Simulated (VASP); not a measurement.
Sn2C: relaxation of cell and atoms with PBE

Sn2C:

```
Sn C
1.0
    -2.23346    2.23346    3.38629
     2.23346   -2.23346    3.38629
     2.23346    2.23346   -3.38629
Sn C
2 1
Direct
  0.25000 0.75000 0.50000
  0.75000 0.25000 0.50000
  0.00000 0.00000 0.00000
```

The cell was built by a generator and needn't be a form met in nature.

```
Program                : VASP 6.6.1
Task                   : relaxation of cell and atoms
Functional             : PBE
Potentials or basis    : VASP PAW PBE potentials, release 64 (Sn_d, C)
Cutoff                 : 520 eV
k mesh                 : 7 × 7 × 7
Occupations            : gaussian, width 0.15 eV
Spin                   : no spin polarisation
Further INCAR settings : PREC = Normal; ALGO = Fast; EDIFF = 0.0001; IBRION = 2; EDIFFG = -0.08; NSW = 24; ISIF = 3
```

* Relaxed volume: 21.41 Å³/atom
* Relaxed cell: a = 4.533 Å, b = 4.533 Å, c = 4.533 Å, α = 121.55°, β = 121.55°, γ = 87.34°
* Space group after relaxing (to 0.05 Å): I4/mmm (No. 139)
* Energy gained by relaxing: 11.7 meV/atom
* Ionic steps: 5
* Pressure after relaxing: 0.1 GPa
* Band gap on the k mesh: none (metal or under the smearing width)

Stress tensor (GPa, compression positive):
```
 0.34  0.00  0.00
 0.00  0.34  0.00
 0.00  0.00 -0.51
```

The path:
| step | energy change (eV) | largest force (eV/Å) | pressure (GPa) | volume (Å³) |
| --- | --- | --- | --- | --- |
| 1 | 0.0000 | 0.0000 | -2.61 | 67.57 |
| 2 | -0.0319 | 0.0000 | 0.26 | 64.03 |
| 3 | -0.0320 | 0.0000 | 0.31 | 64.07 |
| 4 | -0.0320 | 0.0000 | 0.09 | 64.14 |
| 5 | -0.0351 | 0.0000 | 0.06 | 64.24 |

Final structure:
```
Sn C
1.0
    -2.21318    2.21318    3.27861
     2.21318   -2.21318    3.27861
     2.21318    2.21318   -3.27861
Sn C
2 1
Direct
  0.25000 0.75000 0.50000
  0.75000 0.25000 0.50000
  0.00000 0.00000 0.00000
```

Levels at points of the mesh, in eV from the Fermi level:
| k point | band 14 | band 15 | band 16 | band 17 | band 18 | band 19 |
| --- | --- | --- | --- | --- | --- | --- |
| (0.00, 0.00, 0.00) | -1.96 | -1.69 | -1.69 | -0.82 | -0.82 | -0.27 |

Run time: 53 s on 1 thread of Intel(R) Xeon(R) Platinum 8488C (Sapphire Rapids), on a shared host, peak memory 0.18 GiB.

Caveat: the relaxation stopped at a loose force limit of 0.08 eV/Å, so its end isn't a converged minimum.
